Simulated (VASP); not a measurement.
VASP runs on MnSb (NiAs type) share one base input (PBE GGA, plane waves, VASP's PBE PAW potentials (set 64)) and change the settings named in each case.

KPOINTS:
```
Automatic mesh
0
Gamma
8 8 5
0 0 0
```

**INCAR**
```
SYSTEM = MnSb
PREC = Accurate
ENCUT = 400
EDIFF = 1E-6
NELM = 100
ALGO = Normal
LREAL = .FALSE.
LASPH = .TRUE.
ISMEAR = 1
SIGMA = 0.1
GGA = PE
LMAXMIX = 4
ISPIN = 2
MAGMOM = 3.6 3.6 0.0 0.0
LORBIT = 10
LWAVE = .FALSE.
LCHARG = .FALSE.
ISIF = 2
```

### POSCAR
```
MnSb
1.0
  2.0650000000  -3.5766850000   0.0000000000
  2.0650000000   3.5766850000   0.0000000000
  0.0000000000   0.0000000000   5.7900000000
Mn Sb
2 2
Direct
  0.0000000000   0.0000000000   0.5000000000
  0.0000000000   0.0000000000   0.0000000000
  0.3333330000   0.6666670000   0.2500000000
  0.6666670000   0.3333330000   0.7500000000
```

POTCAR, in this order: Mn_pv Sb (PBE.64 set). Program: vasp_std.

```csv
change,E (eV/atom),P (GPa),moment (μB),−TS (eV)
base run,-6.5789,-3.12,6.70,-0.0002
"ISPIN = 1, the spin start removed",-6.0808,-16.31,-,-0.0048
MAGMOM = 0 0 0 0,-6.0808,-16.32,0.00,-0.0048
MAGMOM = 0.72 0.72 0.0 0.0,-6.5789,-3.10,6.71,-0.0002
MAGMOM = 5.6 5.6 0.0 0.0,-6.5789,-3.10,6.71,-0.0002
MAGMOM = 3.6 -3.6 0.0 0.0,-6.5246,-3.77,0.00,0.0023
NUPDOWN = 0,-6.0808,-16.38,0.00,-0.0048
NUPDOWN = 1,-6.1241,-14.57,1.00,-0.0002
NUPDOWN = 2,[?],[?],2.00,[?]
NUPDOWN = 5,-6.4864,-9.09,5.00,0.0000
NUPDOWN = 7,[?],[?],7.00,[?]
```

**Question.** Fill in the missing entries.

**Answer.** 
- NUPDOWN = 7, E (eV/atom): -6.5760
- NUPDOWN = 7, P (GPa): -1.90
- NUPDOWN = 7, −TS (eV): -0.0019
- NUPDOWN = 2, E (eV/atom): -6.1937
- NUPDOWN = 2, P (GPa): -14.31
- NUPDOWN = 2, −TS (eV): -0.0035

The moments were started parallel in the base run. The antiparallel start (MAGMOM = 3.6 -3.6 0.0 0.0) ends higher in energy.

The compound is MnSb in the NiAs type structure. The cell was not relaxed at this level.
